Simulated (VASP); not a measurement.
**InSb(110): relaxation, ionisation energy and affinity**

Where do the bulk band edges lie against the vacuum outside InSb(110)?

Program: VASP 6.6.1. Level of theory: r2SCAN; plane waves and PAW (In, Sb). Results are calculated unless marked as measured.

This is a report of a sequence of runs, with most program output left out.

### 1. The starting structure

It takes space group F-43m (No. 216, cubic). The conventional cell has a = 6.480 Å, b = 6.480 Å, c = 6.480 Å, α = 90.00°, β = 90.00°, γ = 90.00°. Nearest to In lie 4 Sb at 2.81 Å. Nearest to Sb lie 4 In at 2.81 Å. Farther neighbours are not listed.

### 2. Relaxing the bulk crystal

The later steps need the crystal at this functional's own lattice; a raised cutoff keeps the stress reliable while the cell changes.

INCAR

```
SYSTEM = InSb
PREC = Accurate
ENCUT = 350
EDIFF = 1E-06
NELM = 120
ISMEAR = 0
SIGMA = 0.03
LREAL = .FALSE.
ALGO = Normal
METAGGA = R2SCAN
LASPH = .TRUE.
NBANDS = 10
LORBIT = 11
LWAVE = .FALSE.
LCHARG = .FALSE.
KPAR = 4
IBRION = 2
NSW = 40
ISIF = 3
EDIFFG = -0.02
POTIM = 0.4
```

POSCAR

```
InSb
1.0
    0.0000000000      3.2400000000      3.2400000000
    3.2400000000      0.0000000000      3.2400000000
    3.2400000000      3.2400000000      0.0000000000
In Sb
1 1
Direct
    0.0000000000      0.0000000000      0.0000000000
    0.2500000000      0.2500000000      0.2500000000
```

KPOINTS

```
Automatic mesh
0
Gamma
5 5 5
0 0 0
```

Potentials, in the order of the species: In and Sb (PBE family, release 64).

Run with:

```console
$ mpirun -np 4 vasp_std
```

Run time: 18 s. Hardware: 4 MPI ranks of Intel Xeon Platinum 8488C (Sapphire Rapids), shared host; peak memory 0.63 GiB.

The PAW data sets were made with PBE, which is usual practice but a small mismatch for other functionals. The data set In keeps the semicore shell frozen, which is cheaper and a little less accurate. The run keeps the 24 symmetry operations of its start, so it cannot find a distortion of lower symmetry.

Step by step:

| step | energy less that of the first step (eV) | largest force (eV/Å) | pressure (GPa) | volume (Å³) |
| --- | --- | --- | --- | --- |
| 1 | 0.0000 | 0.0000 | 1.97 | 68.02 |
| 2 | -0.0167 | 0.0000 | -0.13 | 71.37 |
| 3 | -0.0168 | 0.0000 | 0.02 | 71.08 |

```
conventional cell, symmetrised  before  after  change
                         a (Å)   6.480  6.576  +1.5 %
                         b (Å)   6.480  6.576  +1.5 %
                         c (Å)   6.480  6.576  +1.5 %
              volume (Å³/atom)   34.01  35.54  +4.5 %
```

The relaxed structure:

```xyz
2
Lattice="0.0000 3.2878 3.2878 3.2878 0.0000 3.2878 3.2878 3.2878 0.0000" Properties=species:S:1:pos:R:3 pbc="T T T"
In    0.0000    0.0000    0.0000
Sb    1.6439    1.6439    1.6439
```

Numbers from this step:

```yaml
electronic_cycles: 25
electrons: 8
free_energy_toten: -48.70 eV
energy_at_zero_smearing: -48.70 eV
fermi_energy: 3.551 eV
```

The run ended after 3 ionic steps, 0.017 eV below its first step, once forces and stress met EDIFFG = -0.02.

### 3. Band edges of the bulk

A static bulk run at the slab's cutoff gives the band edges and the core potentials that tie them to the slab.

INCAR

```
SYSTEM = InSb
PREC = Normal
ENCUT = 320
EDIFF = 1E-06
NELM = 120
ISMEAR = 0
SIGMA = 0.03
LREAL = .FALSE.
ALGO = Normal
METAGGA = R2SCAN
LASPH = .TRUE.
NBANDS = 10
LORBIT = 11
LWAVE = .FALSE.
LCHARG = .FALSE.
KPAR = 4
```

POSCAR

```
InSb
1.0
    0.0000000000      3.2877854811      3.2877854811
    3.2877854811      0.0000000000      3.2877854811
    3.2877854811      3.2877854811      0.0000000000
In Sb
1 1
Direct
    0.0000000000      0.0000000000      0.0000000000
    0.2500000000      0.2500000000      0.2500000000
```

KPOINTS

```
Automatic mesh
0
Gamma
12 12 12
0 0 0
```

Run with:

```console
$ mpirun -np 4 vasp_std
```

Wall time 11 s (4 MPI ranks); peak memory 0.56 GiB.

Numbers from this step:

* electronic cycles: 13
* free energy (TOTEN): -48.75 eV
* Fermi energy: 3.537 eV
* metallic: yes

The run ends at a pressure of -0.14 GPa.

### 4. Relaxing the slab

System of this step: InSb(110). The cell holds 18 atoms: 9 In and 9 Sb. Its edges and angles: a = 4.650 Å, b = 6.576 Å, c = 34.599 Å, α = 90.0°, β = 90.0°, γ = 90.0°. It derives from InSb. 9 layers, cut at this functional's lattice. Vacuum lies along c.

All atoms relax at the fixed cell.

INCAR

```
SYSTEM = InSb
PREC = Normal
ENCUT = 320
EDIFF = 1E-05
NELM = 120
ISMEAR = 0
SIGMA = 0.03
LREAL = Auto
ALGO = Normal
METAGGA = R2SCAN
LASPH = .TRUE.
NBANDS = 54
LORBIT = 11
LWAVE = .FALSE.
LCHARG = .FALSE.
KPAR = 2
NCORE = 2
IBRION = 2
NSW = 60
ISIF = 2
EDIFFG = -0.03
POTIM = 0.4
MAXMIX = 40
IDIPOL = 3
LDIPOL = .TRUE.
DIPOL = 0.5 0.5 0.5
```

POSCAR

```
InSb
1.0
    4.6496308175      0.0000000000      0.0000000000
    0.0000000000      6.5755709622      0.0000000000
    0.0000000000      0.0000000000     34.5985232702
In Sb
9 9
Direct
    0.0000000000      0.0000000000      0.2312237400
    0.5000000000      0.5000000000      0.2984178100
    0.0000000000      0.0000000000      0.3656118700
    0.5000000000      0.5000000000      0.4328059400
    0.0000000000      0.0000000000      0.5000000000
    0.5000000000      0.5000000000      0.5671940600
    0.0000000000      0.0000000000      0.6343881300
    0.5000000000      0.5000000000      0.7015821900
    0.0000000000      0.0000000000      0.7687762600
    0.0000000000      0.7500000000      0.2984178100
    0.5000000000      0.2500000000      0.2312237400
    0.0000000000      0.7500000000      0.4328059400
    0.5000000000      0.2500000000      0.3656118700
    0.0000000000      0.7500000000      0.5671940600
    0.5000000000      0.2500000000      0.5000000000
    0.0000000000      0.7500000000      0.7015821900
    0.5000000000      0.2500000000      0.6343881300
    0.5000000000      0.2500000000      0.7687762600
```

KPOINTS

```
Automatic mesh
0
Gamma
5 4 1
0 0 0
```

Run with:

```console
$ mpirun -np 4 vasp_std
```

It took 24 min on 4 MPI ranks; peak memory 1.2 GiB; 1.6 h of CPU time.

The gap is read on the k-mesh alone, so it is an upper bound where the band edges lie off the mesh. The run keeps the 4 symmetry operations of its start, so it cannot find a distortion of lower symmetry.

The steps of the relaxation (22 of 23):

```
step  energy less that of the first step (eV)  largest force (eV/Å)
   1                                   0.0000                1.2502
   2                                  -0.2258                1.1206
   3                                  -0.6385                0.7157
   4                                  -0.3827                1.3806
   5                                  -0.7003                0.9155
   6                                  -0.9393                0.7620
   7                                  -1.1700                0.5053
   8                                  -1.1736                0.5482
   9                                  -1.2601                0.2344
  10                                  -1.2629                0.1866
  11                                  -1.2812                0.1487
  13                                  -1.3004                0.0899
  14                                  -1.3035                0.1410
  15                                  -1.3090                0.0727
  16                                  -1.3091                0.0826
  17                                  -1.3123                0.0577
  18                                  -1.3127                0.0709
  19                                  -1.3158                0.0461
  20                                  -1.3165                0.0452
  21                                  -1.3175                0.0365
  22                                  -1.3176                0.0309
  23                                  -1.3183                0.0282
```

The atoms that moved most (Å):

```
atom     dx      dy      dz  length
 In1  0.000   0.408   0.561   0.694
 In9  0.000   0.408  -0.561   0.694
Sb18  0.000   0.126   0.297   0.323
Sb11  0.000   0.126  -0.297   0.323
 In2  0.000  -0.113  -0.132   0.174
 In8  0.000  -0.113   0.132   0.174
Sb10  0.000  -0.106   0.043   0.115
Sb16  0.000  -0.106  -0.043   0.115
```

The relaxed structure:

```cif
data_structure
_symmetry_space_group_name_H-M 'P 1'
_symmetry_Int_Tables_number 1
_cell_length_a 4.6496
_cell_length_b 6.5756
_cell_length_c 34.5985
_cell_angle_alpha 90.000
_cell_angle_beta 90.000
_cell_angle_gamma 90.000
_cell_volume 1057.81
loop_
_atom_site_label
_atom_site_type_symbol
_atom_site_fract_x
_atom_site_fract_y
_atom_site_fract_z
_atom_site_occupancy
In1 In 0.00000 0.06211 0.24743 1
In2 In 0.50000 0.48287 0.29460 1
In3 In 0.00000 0.99008 0.36657 1
In4 In 0.50000 0.48870 0.43195 1
In5 In 0.00000 0.99226 0.50000 1
In6 In 0.50000 0.48870 0.56805 1
In7 In 0.00000 0.99008 0.63343 1
In8 In 0.50000 0.48287 0.70540 1
In9 In 0.00000 0.06211 0.75257 1
Sb10 Sb 0.00000 0.73383 0.29966 1
Sb11 Sb 0.50000 0.26923 0.22264 1
Sb12 Sb 0.00000 0.73888 0.43332 1
Sb13 Sb 0.50000 0.24189 0.36408 1
Sb14 Sb 0.00000 0.73888 0.56668 1
Sb15 Sb 0.50000 0.24254 0.50000 1
Sb16 Sb 0.00000 0.73383 0.70034 1
Sb17 Sb 0.50000 0.24189 0.63592 1
Sb18 Sb 0.50000 0.26923 0.77736 1
```

Numbers from this step:

```yaml
electronic_cycles: 181
electrons: 72
free_energy_toten: -436.9708 eV
fermi_energy: 0.3946 eV
metallic: no
dipole_moment: 0, 0, 0 e·Å
gap_on_the_k_mesh: 0.5505 eV
least_direct_gap_on_the_k_mesh: 0.5505 eV
```

The run ended after 23 ionic steps, 1.318 eV below its first step, once the forces on the free atoms met EDIFFG = -0.03.

### 5. Potential and states of the slab

A static run writes the electrostatic potential without exchange and correlation (LVHAR), which is flat in the vacuum and gives the level to count from. The dipole correction cancels the field that unlike faces would set up across the vacuum.

INCAR

```
SYSTEM = InSb
PREC = Normal
ENCUT = 320
EDIFF = 1E-06
NELM = 120
ISMEAR = 0
SIGMA = 0.03
LREAL = Auto
ALGO = Normal
METAGGA = R2SCAN
LASPH = .TRUE.
NBANDS = 54
LORBIT = 11
LWAVE = .FALSE.
LCHARG = .TRUE.
KPAR = 2
IDIPOL = 3
LDIPOL = .TRUE.
DIPOL = 0.5 0.5 0.5
LVHAR = .TRUE.
LVACPOTAV = .TRUE.
NEDOS = 1500
```

POSCAR

```
InSb
1.0
    4.6496308175      0.0000000000      0.0000000000
    0.0000000000      6.5755709622      0.0000000000
    0.0000000000      0.0000000000     34.5985232702
In Sb
9 9
Direct
    0.0000000000      0.0621089785      0.2474311603
    0.5000000000      0.4828710594      0.2946000563
    0.0000000000      0.9900850024      0.3665697171
    0.5000000000      0.4887027940      0.4319532109
    0.0000000000      0.9922571354      0.5000000000
    0.5000000000      0.4887027940      0.5680467891
    0.0000000000      0.9900850024      0.6334302829
    0.5000000000      0.4828710594      0.7053999437
    0.0000000000      0.0621089785      0.7525688397
    0.0000000000      0.7338342162      0.2996621584
    0.5000000000      0.2692286846      0.2226370185
    0.0000000000      0.7388839651      0.4333206263
    0.5000000000      0.2418854694      0.3640765125
    0.0000000000      0.7388839651      0.5666793737
    0.5000000000      0.2425425256      0.5000000000
    0.0000000000      0.7338342162      0.7003378416
    0.5000000000      0.2418854694      0.6359234875
    0.5000000000      0.2692286846      0.7773629815
```

KPOINTS is that of step 4.

KPOINTS_OPT

```
Line mode
14
Line-mode
Reciprocal
  0.00000000   0.00000000   0.00000000 GAMMA
  0.50000000   0.00000000   0.00000000 X

  0.50000000   0.00000000   0.00000000 X
  0.50000000   0.50000000   0.00000000 S

  0.50000000   0.50000000   0.00000000 S
  0.00000000   0.50000000   0.00000000 Y

  0.00000000   0.50000000   0.00000000 Y
  0.00000000   0.00000000   0.00000000 GAMMA

  0.00000000   0.00000000   0.00000000 GAMMA
  0.50000000   0.50000000   0.00000000 S
```

Run with:

```console
$ mpirun -np 4 vasp_std
```

The job ended after 9.5 min (4 MPI ranks; peak memory 1.4 GiB; 38 min of CPU time).

Numbers from this step:

* electronic cycles: 26
* Fermi energy: 0.3959 eV
* least gap on mesh and path: 0.5505 eV
* least direct gap on mesh and path: 0.5505 eV
* vacuum levels: 4.986, 4.986 eV
* ionisation potentials of the upper and lower face: 4.720, 4.720 eV
* electron affinities of the upper and lower face: 4.169, 4.169 eV

The electronic bands at the labelled points (eV, zero at the valence-band top; v1 is the highest filled band, c1 the lowest empty one):

| point | v4 | v3 | v2 | v1 | c1 | c2 | c3 | c4 |
| --- | --- | --- | --- | --- | --- | --- | --- | --- |
| Γ | -0.28 | -0.20 | -0.10 | 0.00 | 0.55 | 1.28 | 1.48 | 1.55 |
| 0.46 of the way | -1.00 | -0.94 | -0.75 | -0.42 | 1.56 | 1.69 | 1.84 | 2.06 |
| X | -1.45 | -1.17 | -1.05 | -0.91 | 1.00 | 1.01 | 1.56 | 1.74 |
| 0.46 of the way | -1.24 | -1.19 | -0.96 | -0.86 | 1.18 | 1.26 | 1.87 | 1.91 |
| S | -1.15 | -1.05 | -0.78 | -0.74 | 0.82 | 1.24 | 1.34 | 2.12 |
| 0.46 of the way | -1.01 | -0.97 | -0.73 | -0.71 | 1.65 | 1.76 | 1.82 | 2.07 |
| Y | -0.92 | -0.90 | -0.81 | -0.79 | 0.81 | 0.96 | 1.05 | 1.36 |
| 0.46 of the way | -0.55 | -0.55 | -0.49 | -0.48 | 1.07 | 1.10 | 1.31 | 1.38 |
| Γ | -0.28 | -0.20 | -0.10 | 0.00 | 0.55 | 1.28 | 1.48 | 1.55 |
| 0.46 of the way | -0.93 | -0.83 | -0.54 | -0.49 | 1.35 | 1.69 | 1.78 | 2.06 |
| S | -1.15 | -1.05 | -0.78 | -0.74 | 0.82 | 1.24 | 1.34 | 2.12 |

Of the projections kept (In, Sb), the largest for each band there; the rest of the weight can lie on other orbitals:

```
point       v4       v3       v2       v1       c1       c2       c3       c4
    Γ  Sb 0.64  Sb 0.58  Sb 0.60  Sb 0.62  In 0.55  In 0.51  In 0.58  In 0.66
    X  Sb 0.51  In 0.50  Sb 0.60  Sb 0.59  In 0.84  In 0.85  In 0.67  In 0.63
    S  Sb 0.51  Sb 0.53  Sb 0.58  Sb 0.61  In 0.72  In 0.60  In 0.70  In 0.56
    Y  Sb 0.51  Sb 0.51  Sb 0.55  Sb 0.56  In 0.70  In 0.63  In 0.73  In 0.57
    Γ  Sb 0.64  Sb 0.58  Sb 0.60  Sb 0.62  In 0.55  In 0.51  In 0.58  In 0.66
    S  Sb 0.51  Sb 0.53  Sb 0.58  Sb 0.61  In 0.72  In 0.60  In 0.70  In 0.56
```

The planar average of the electrostatic potential oscillates, so the rows of the table below give means over windows of 2.38 Å about each position, cut where the curve ends. Its maxima inside the range that stand out by 2 % of the span (Å: eV): 9.1: -1.26, 11.5: 1.14, 13.8: 0.874, 16.1: 0.98, 18.5: 0.98, 20.8: 0.874, 23.1: 1.14, 25.5: -1.26. Its minima: 7.9: -5.90, 10.3: -8.20, 12.7: -7.99, 15.0: -8.02, 17.3: -8.04, 19.6: -8.02, 21.9: -7.99, 24.3: -8.20, 26.7: -5.90.

Zero at the Fermi level. Planar average of the electrostatic potential against height; means over each step:

```csv
height (Å),planar average of the electrostatic potential (eV)
1.19,4.59
3.57,4.59
5.95,3.74
8.33,-3.22
10.71,-3.76
13.09,-3.55
15.47,-3.60
17.85,-3.61
20.23,-3.60
22.61,-3.63
24.99,-4.28
27.37,-1.03
29.75,4.55
32.13,4.59
```

Density of states in the PAW spheres, an atom over height of the layer and energy from the Fermi level.

Values in states/eV, 12 rows by 16 columns, each cell a mean:
```
0.01 0.01 0.01 0.01 0.01 0.01 0.01 0.01 0.01 0.01 0.01 0.01 0.01 0.01 0.01 0.01
0.18 0.16 0.13 0.18 0.15 0.12 0.14 0.17 0.17 0.14 0.12 0.15 0.18 0.13 0.16 0.18
0.73 0.50 0.43 0.43 0.45 0.45 0.43 0.42 0.42 0.43 0.45 0.45 0.43 0.43 0.50 0.73
0.44 0.45 0.62 0.49 0.52 0.55 0.53 0.51 0.51 0.53 0.55 0.52 0.49 0.62 0.45 0.44
0.20 0.33 0.40 0.39 0.43 0.52 0.48 0.45 0.45 0.48 0.52 0.43 0.39 0.40 0.33 0.20
0.08 0.13 0.15 0.11 0.12 0.15 0.13 0.12 0.12 0.13 0.15 0.12 0.11 0.15 0.13 0.08
0.12 0.26 0.15 0.09 0.07 0.11 0.10 0.08 0.08 0.10 0.11 0.07 0.09 0.15 0.26 0.12
0.13 0.36 0.25 0.13 0.17 0.27 0.18 0.14 0.14 0.18 0.27 0.17 0.13 0.25 0.36 0.13
0.21 0.72 0.72 0.24 0.42 0.86 0.63 0.40 0.40 0.63 0.86 0.42 0.24 0.72 0.72 0.21
0.00 0.01 0.03 0.01 0.03 0.08 0.05 0.03 0.03 0.05 0.08 0.03 0.01 0.03 0.01 0.00
0.00 0.00 0.00 0.00 0.00 0.00 0.00 0.00 0.00 0.00 0.00 0.00 0.00 0.00 0.00 0.00
0.00 0.00 0.00 0.00 0.00 0.00 0.00 0.00 0.00 0.00 0.00 0.00 0.00 0.00 0.00 0.00
```
Columns: height of the layer (Å) from 7.7 to 26.9 (not evenly spaced); rows upwards: energy from the Fermi level (eV) from -7.9 to 0.5.

Valence density in the cb plane at fractional x = 0.000, with atoms of In and Sb within 0.2 Å of it. It is the smooth field of the valence electrons, not physical close to the nuclei.

Ten even steps from '0' (-0.30 e/Å³) to '9' (0.41 e/Å³), each cell a mean:
```
44444444444444444444556567776666654456766666
44444444444444444444455678898888765567888888
44444444444444444444445568998999866667999899
44444444444444444444444568974599766567996369
44444444444444444444444567950279755556883038
44444444444444444444444457973588654456796469
44444444444444444444444456898987544445689998
44444444444444444444444445678876544444567876
44444444444444444444444444566655444444456665
44444444444444444444444444455544444444445554
44444444444444444444444444444444444444444444
44444444444444444444444444444444444444444444
44444444444444444444455554444444444444444444
44444444444444444444556655544444455554444444
44444444444444444444566665544444555555444444
44444444444444444444565455554445566665544444
44444444444444444444565445655455665556554445
44444444444444444444555445665555654456655555
```
Columns run along c (16.0 Å, from fractional 0.00 to 0.47 of the cell), rows up along b (6.6 Å). Atoms in or near the plane, at fractional coordinates: In at (0.25, 0.06), In at (0.37, 0.99), Sb at (0.30, 0.73), Sb at (0.43, 0.74).

Electrostatic potential energy in the cb plane at fractional x = 0.000, with atoms of In and Sb within 0.2 Å of it. With pseudopotentials it is smooth inside the atoms' cores, unlike the true potential.

Ten even steps from '0' (-58 eV) to '9' (5 eV), each cell a mean:
```
99999999999999999999875556799998643346899999
99999999999999999999987778887788754457887778
99999999999999999999999998741258876678862126
99999999999999999999999998500017998899820002
99999999999999999999999998300006999999710001
99999999999999999999999998400016999999830002
99999999999999999999999999731258999999973137
99999999999999999999999999987789999999998788
99999999999999999999999999999999999999999999
99999999999999999999999999999999999999999999
99999999999999999999999999999999999999999999
99999999999999999999999999999999999999999999
99999999999999999999999999999999999999999999
99999999999999999999998778999999999999999999
99999999999999999999976556899999998889999999
99999999999999999999864445799999876668999999
99999999999999999999854334689999754456899999
99999999999999999999864334689998643345899999
```
Columns run along c (16.0 Å, from fractional 0.00 to 0.47 of the cell; values clipped at the 3rd and 97th percentile), rows up along b (6.6 Å). Atoms in or near the plane, at fractional coordinates: In at (0.25, 0.06), In at (0.37, 0.99), Sb at (0.30, 0.73), Sb at (0.43, 0.74).

The map of layer states is cut here 0.5 eV above the Fermi level, so it leaves out the states above that.

The vacuum level lies 4.72 eV above the highest filled level at the upper face; both faces agree, as the slab has next to no dipole.

The program found no field-free point at its default tolerance, but its printed level agrees with the flat part of the planar average.

### 6. Lining up bulk and slab

This step: band edges against the vacuum, r2SCAN; plane waves and PAW (VASP 6.6.1).

No new run; the numbers come from the runs before.

Numbers from this step:

| Quantity | Value |
| --- | --- |
| ionisation energy | 4.683 eV |
| offset spread | 0.002500 eV |
| bulk gap | 0 eV |
| slab gap | 0.5505 eV |
| buckling | 0.8578 Å |
| tilt | 32.21 degree |
| surface energy, relaxed | 0.4643 J/m² |

The averaged core potentials of the four middle atoms lie -3.234 eV from those of the bulk run. The Fermi level of the gapless bulk (3.537 eV), moved by that offset, is taken from the upper vacuum level (4.986 eV).

### 7. Results

```yaml
ionisation_energy: 4.68 eV
buckling: 0.858 Å
surface_energy_relaxed: 0.464 J/m²
```

What this shows: The bulk Fermi level lies 4.68 eV below the vacuum of InSb(110); the bulk gap is closed at this level, so no affinity is given. The top layer buckles by 0.86 Å, a tilt of 32°, with Sb outermost, as the anion takes the dangling-bond electrons and the cation flattens towards sp². The surface costs 0.46 J/m². The offsets of the four middle atoms spread by 0.00 eV; a shift common to all four would not show in it. One thickness was run. Semilocal band edges put the valence top too high and the gap too small. Spin-orbit coupling, left out here, would raise the valence top further.

[Lines on the potential files, build, host, timing and source positions are cut from VASP's logs without a mark.]

[Logs are printed without paths, hosts, clocks, repeated set-up lines and the standing remarks that a program may print on its own settings, such as how far it seeks lower states.]

[Hosts, paths, dates, database ids (printed as entryN), source tags and the programs' standing remarks are cut or masked in the printed files.]

[Runs that stopped without an error message from VASP are left out.]

[In band tables of VASP the shares of atoms and orbitals are scaled to a sum of 1 inside the atoms' spheres.]
